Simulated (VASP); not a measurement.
Level of theory: PBE GGA with D3 dispersion (Becke-Johnson damping), VASP's PBE PAW potentials (set 64) (plane waves; VASP).

Input for VASP

INCAR:
```
ALGO = Normal
EDIFF = 1E-7
ENCUT = 520
GGA = PE
ISIF = 2
ISMEAR = -5
IVDW = 12
LASPH = .TRUE.
LCHARG = .TRUE.
LMAXMIX = 6
LORBIT = 11
LREAL = .FALSE.
LWAVE = .FALSE.
NEDOS = 601
NELM = 100
PREC = Accurate
SYSTEM = Au
```

POSCAR:
```
Au
1
    0.0000000000     2.0497931778     2.0497931778
    2.0497931778     0.0000000000     2.0497931778
    2.0497931778     2.0497931778     0.0000000000
Au
1
Direct
  0.0000000000   0.0000000000   0.0000000000
```

KPOINTS:
```
Automatic mesh
0
Gamma
  17 17 17
0 0 0
```

POTCAR, in this order: Au (PBE.64 set). Program: vasp_std.

What VASP printed:

**OUTCAR**
```
 ion  position               nearest neighbor table
   1  0.000  0.000  0.000-
  LATTYP: Found a face centered cubic cell.
 ALAT       =     4.0995863556
 Subroutine PRICEL returns:
 Original cell was already a primitive cell.
 Subroutine GETGRP returns: Found 48 space group operations
The static configuration has the point symmetry O_h .
The dynamic configuration has the point symmetry O_h .
 Subroutine INISYM returns: Found 48 space group operations
 Subroutine IBZKPT returns following result:
 Found    165 irreducible k-points:

 Following reciprocal coordinates:
            Coordinates               Weight
  0.000000  0.000000  0.000000      1.000000
  0.058824  0.000000  0.000000      8.000000
  0.117647  0.000000  0.000000      8.000000
  0.176471  0.000000  0.000000      8.000000
  0.235294  0.000000  0.000000      8.000000
  0.294118  0.000000  0.000000      8.000000
  0.352941  0.000000  0.000000      8.000000
  0.411765  0.000000  0.000000      8.000000
  0.470588  0.000000  0.000000      8.000000
  0.058824  0.058824  0.000000      6.000000
...
```

OSZICAR:
```
       N       E                     dE             d eps       ncg     rms          rms(c)
DAV:   1     0.430529952417E+02    0.43053E+02   -0.58120E+03  3242   0.108E+03
DAV:   2    -0.308222477782E+01   -0.46135E+02   -0.43327E+02  3075   0.200E+02
DAV:   3    -0.347174342180E+01   -0.38952E+00   -0.38911E+00  3610   0.193E+01
DAV:   4    -0.347274320230E+01   -0.99978E-03   -0.99955E-03  3326   0.100E+00
DAV:   5    -0.347274911375E+01   -0.59114E-05   -0.59132E-05  3386   0.757E-02    0.910E+00
DAV:   6    -0.322706782069E+01    0.24568E+00   -0.79318E-01  3035   0.875E+00    0.580E+00
DAV:   7    -0.320855284163E+01    0.18515E-01   -0.75945E-02  3198   0.268E+00    0.274E+00
DAV:   8    -0.320639899051E+01    0.21539E-02   -0.17845E-03  3133   0.441E-01    0.234E-01
DAV:   9    -0.320638789456E+01    0.11096E-04   -0.66128E-06  3286   0.293E-02    0.168E-02
DAV:  10    -0.320639323907E+01   -0.53445E-05   -0.26158E-06  3281   0.209E-02    0.266E-03
DAV:  11    -0.320639314213E+01    0.96941E-07   -0.41579E-08  2361   0.196E-03
   1 F= -.38645384E+01 E0= -.38645384E+01  d E =0.000000E+00
```

File OUTCAR:
```
------------------------ aborting loop because EDIFF is reached ----------------------------------------
 Edisp (eV)   -0.65815
  FORCE on cell =-STRESS in cart. coord.  units (eV):
  Direction    XX          YY          ZZ          XY          YZ          ZX
  --------------------------------------------------------------------------------------
  Total       0.00200     0.00200     0.00200    -0.00000     0.00000    -0.00000
  in kB       0.18594     0.18594     0.18594    -0.00000     0.00000    -0.00000
  external pressure =        0.19 kB  Pullay stress =        0.00 kB
  volume of cell :       17.23
      direct lattice vectors                 reciprocal lattice vectors
     0.000000000  2.049793178  2.049793178    -0.243927049  0.243927049  0.243927049
     2.049793178  0.000000000  2.049793178     0.243927049 -0.243927049  0.243927049
     2.049793178  2.049793178  0.000000000     0.243927049  0.243927049 -0.243927049
 POSITION                                       TOTAL-FORCE (eV/Angst)
 -----------------------------------------------------------------------------------
      0.00000      0.00000      0.00000         0.000000     -0.000000      0.000000
 -----------------------------------------------------------------------------------
    total drift:                               -0.000000      0.000000     -0.000000
  FREE ENERGIE OF THE ION-ELECTRON SYSTEM (eV)
  ---------------------------------------------------
  free  energy   TOTEN  =        -3.8645383730 eV

  energy  without entropy=       -3.8645383730  energy(sigma->0) =       -3.86453837

 total charge

# of ion       s       p       d       tot
------------------------------------------
    1        0.535   0.348   8.764   9.647
```
(Selected blocks of OUTCAR.)

OUTCAR:
```
 val. band max:        9.2995823521   @ k =   0.4706   0.1765   0.0000

 cond. band min:       9.4092071031   @ k =  -0.4118   0.1176   0.0000


 Fermi energy:         9.3447049102

 k-point     1 :       0.0000    0.0000    0.0000
  band No.  band energies     occupation
      1      -0.4463      2.00000
      2       4.6607      2.00000
      3       4.6607      2.00000
      4       4.6607      2.00000
      5       6.1469      2.00000
      6       6.1469      2.00000
      7      23.8332      0.00000
      8      27.7720      0.00000
      9      27.7720      0.00000

 k-point     2 :       0.0588    0.0000    0.0000
  band No.  band energies     occupation
      1      -0.3265      2.00000
      2       4.6217      2.00000
      3       4.7018      2.00000
      4       4.7018      2.00000
      5       6.1282      2.00000
      6       6.1282      2.00000
      7      23.9729      0.00000
      8      26.9831      0.00000
      9      27.9127      0.00000

 k-point     3 :       0.1176    0.0000    0.0000
  band No.  band energies     occupation
      1       0.0221      2.00000
      2       4.5256      2.00000
      3       4.8069      2.00000
      4       4.8069      2.00000
      5       6.0928      2.00000
      6       6.0928      2.00000
      7      24.2540      0.00000
      8      25.4120      0.00000
      9      28.3059      0.00000

 k-point     4 :       0.1765    0.0000    0.0000
  band No.  band energies     occupation
      1       0.5594      2.00000
      2       4.4366      2.00000
      3       4.9155      2.00000
      4       4.9155      2.00000
      5       6.1057      2.00000
      6       6.1057      2.00000
      7      23.1252      0.00000
      8      24.9470      0.00000
      9      28.8387      0.00000

 k-point     5 :       0.2353    0.0000    0.0000
  band No.  band energies     occupation
      1       1.1874      2.00000
      2       4.4804      2.00000
      3       4.9442      2.00000
...
```

For a metal the tetrahedron method with Blöchl corrections gives inexact stress and forces. Unless said otherwise, spin-orbit coupling is left out, though it shifts the bands of the heavy elements here.

The system is Au in the fcc structure, a metal without a gap: the "val. band max" and "cond. band min" printed above are only the levels nearest the Fermi energy on this k-mesh, not band edges. It was relaxed first.
